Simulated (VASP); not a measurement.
Energy against volume of HgS (zinc blende). These are vdW-DF2, VASP's PBE PAW potentials (set 64) (plane waves; VASP) values and carry that method's errors. Run with 520 eV cut-off, 10×10×10 Γ-centred mesh, first-order Methfessel-Paxton smearing of 0.10 eV, potentials Hg S.

| V (Å³/atom) | E (eV/atom) |
|---|---|
| 27.947 | 0.02562 |
| 28.839 | 0.01391 |
| 29.731 | 0.01023 |
| 30.623 | 0.01324 |

Question: Fit these four points and predict the energy of the run at 31.515 Å³/atom.

Answer: A cubic in V^(−2/3), the third-order Birch-Murnaghan form, passes through the four points with V0 = 29.75 Å³/atom and B0 = 40 GPa, and gives 0.0218 eV/atom there. The run gave 0.0219 eV/atom, +0.0 meV/atom from the fit; all five points give B0 = 40 GPa.

The compound is HgS in the zinc blende structure, metacinnabar; cinnabar is the stable form. It was relaxed first, which changed the volume by +19 %.
